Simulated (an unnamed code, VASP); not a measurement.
Two plane-wave programs on CoC2Se2N2

The input INCAR:

```
SYSTEM = CoC2Se2N2
PREC = Accurate
ENCUT = 520
EDIFF = 1E-6
ISMEAR = -1
SIGMA = 0.1
LREAL = .FALSE.
LASPH = .TRUE.
NELM = 150
ALGO = Fast
ISIF = 2
LWAVE = .FALSE.
LCHARG = .FALSE.
ISPIN = 2
MAGMOM = 2 0 0 0 0 0 0
LORBIT = 11
LMAXMIX = 4
GGA = CA
NBANDS = 32
```

Contents of KPOINTS:

```
Automatic mesh
0
G
  5 3 1
  0 0 0
```

The input POSCAR:

```
CoC2Se2N2
1.0
   -3.8642610000      0.0000000000      0.0000000000
   -0.1907360000      6.2887460000      0.0000000000
    0.0000000000      0.0000000000    -13.1226230000
Co C N Se
1 2 2 2
Direct
    0.0651730000      0.9784810000      0.9538140000
    0.5967170000      0.0695180000      0.7407700000
    0.0824400000      0.6415140000      0.7653280000
    0.6040710000      0.9820300000      0.6657180000
    0.0751410000      0.7394540000      0.8446470000
    0.5678650000      0.1941880000      0.8580260000
    0.1044750000      0.5233090000      0.6488950000
```

Input for the unnamed code:

```yaml
crystal:
  lattice:
    - [3.864261, 0.0, 0.0]
    - [0.190736, -6.288746, 0.0]
    - [0.0, 0.0, 13.122623]
  atoms:
    - { symbol: Co, position: [0.934827, 0.021519, 0.046186], spin: 2.0 }
    - { symbol: C, position: [0.403283, 0.930482, 0.25923] }
    - { symbol: C, position: [0.91756, 0.358486, 0.234672] }
    - { symbol: "N", position: [0.395929, 0.01797, 0.334282] }
    - { symbol: "N", position: [0.924859, 0.260546, 0.155353] }
    - { symbol: Se, position: [0.432135, 0.805812, 0.141974] }
    - { symbol: Se, position: [0.895525, 0.476691, 0.351105] }
kpoints:
  mp_grid: { grid: [5, 3, 1], shift: [0.0, 0.0, 0.0] }
magnetization:
  spin_polarized: true
scf:
  occupations: { method: fermi_dirac }
hamiltonian:
  pseudopotentials: { kind: paw }
  xc: lda
basis:
  ecutwfc: 420
output:
  forces: true
  stress: true
  eigenvalues: true
```

The cell was built by a generator and needn't be a form met in nature.

Alike in both runs: task single point; functional LDA; k mesh 5 × 3 × 1; collinear spin.

|  | VASP | unnamed code |
| --- | --- | --- |
| version | VASP 6.6.1 | unnamed code |
| potentials or method | VASP PAW LDA potentials, release 64 (Co, C, N, Se) | PAW plane waves |
| plane-wave cutoff (eV) | 520 | 420 |
| occupations | fermi-dirac, width 0.1 eV | fermi-dirac |
| valence electrons in the cell | 39 | 67 |

VASP gave:

| Quantity | Value |
| --- | --- |
| gap on the k mesh at the Fermi level (eV) | none |
| rms of the force components (eV/Å) | 1.880 |
| net moment per atom (μB) | 0.38 |
| size of the moment on the site where the two differ most (μB) | 2.08 |

Task: What did the unnamed code give for the same quantities?

Result: gap on the k mesh at the Fermi level (eV): none; rms of the force components (eV/Å): 1.784; net moment per atom (μB): 0.39; size of the moment on the site where the two differ most (μB): 1.98.

Site moments also hang on the region over which each program counts them. A gap of «none» marks a metal or a gap that the smearing closes. The two sets of potentials don't hold the same shells in valence. The unnamed code warned: «stability_check_not_made».

Caveats: the standard files for N, O and F lose accuracy on very short bonds. With open d or f shells a metallic result of LDA can be an artefact of self-interaction; +U or a hybrid may open a gap.
